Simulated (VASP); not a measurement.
RbCl (rock salt), at 0.96 of the tabulated volume:

```yaml
crystal:
  lattice:
    - [0.00000, 3.24553, 3.24553]
    - [3.24553, 0.00000, 3.24553]
    - [3.24553, 3.24553, 0.00000]
  atoms:
    - { symbol: Rb, position: [0.00000, 0.00000, 0.00000] }
    - { symbol: Cl, position: [0.50000, 0.50000, 0.50000] }
```

The lowest empty band near Γ, direction [100], from PBE with spin-orbit coupling in VASP (PAW); its two spin partners are averaged. The gap over the points computed is 5.09 eV, and the next band on that side lies 2.88 eV away at the edge.

Numerical set-up: 400 eV cut-off, 8×8×8 Γ-centred mesh, Gaussian smearing of 0.050 eV, potentials Rb_sv Cl.

```json
[
 {"distance from the edge in k (1/Å)": "0.025", "distance in energy (meV)": "5.6"},
 {"distance from the edge in k (1/Å)": "0.035", "distance in energy (meV)": "11.1"},
 {"distance from the edge in k (1/Å)": "0.050", "distance in energy (meV)": "22.6"},
 {"distance from the edge in k (1/Å)": "0.070", "distance in energy (meV)": "44.0"}
]
```

Task: Fit E(1 + αE) = ħ²k²/2m* (ħ²/2m0 = 3.810 eV Å²) and predict the row at 0.095 1/Å.

Result: The rows don't resolve α, so a parabola serves: the electron mass is m* = 0.424 m0, and so 81.2 meV. The run gave 80.1 meV, -1.1 meV from the fit.

Left out are points under 3 meV from the edge, since the levels carry 0.1 meV, and points farther than half the way to the next band.

The compound is RbCl in the rock salt structure. The cell was not relaxed at this level.
